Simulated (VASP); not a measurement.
Data:

```xyz
3
Lattice="0.0000 3.4900 3.4900 3.4900 0.0000 3.4900 3.4900 3.4900 0.0000" Properties=species:S:1:pos:R:3 pbc="T T T"
Sr     0.0000     0.0000     0.0000
Cl     1.7450     1.7450     1.7450
Cl     5.2350     5.2350     5.2350
```

These are PBE GGA with D4 dispersion, VASP's PBE PAW potentials (set 64) (plane waves; VASP) values and carry that method's errors. Numerical set-up: 520 eV cut-off, 6×6×6 Γ-centred mesh, tetrahedra with Blöchl corrections, potentials Sr_sv Cl, 16 bands for 24 electrons. With so few empty bands, the upper part of the conduction-band DOS is incomplete, and its fall towards zero at the top of the range is no real gap.

Problem. Tabulate the total density of states (states/eV per cell) against energy (eV; zero at the valence-band maximum or, without a gap, the Fermi level). Give values at single, widely spaced energies; peaks between them can be missed, so the rows don't integrate to the electron count.

Solution. 
```
E (eV) | DOS (states/eV)
    -9.98 |  0.00
    -9.26 |  0.00
    -8.42 |  0.00
    -7.58 |  0.00
    -6.86 |  0.00
    -6.14 |  0.00
    -5.30 |  0.00
    -4.46 |  0.00
    -3.74 |  0.00
    -3.02 |  0.00
    -2.18 | ################## 3.44
    -1.34 | ### 0.51
    -0.62 | ############################## 5.74
     0.10 |  0.00
     0.94 |  0.00
     1.78 |  0.00
     2.50 |  0.00
     3.22 |  0.00
     4.06 |  0.00
     4.90 |  0.00
     5.62 | # 0.18
     6.34 | ####################### 4.45
     7.18 | ######################## 4.61
     8.02 | ################ 3.10
     8.74 |  0.01
```
Within 2 eV below the valence-band maximum the largest weight inside VASP's projection spheres is Cl p.

The compound is SrCl2 in the fluorite structure. The cell was not relaxed at this level.
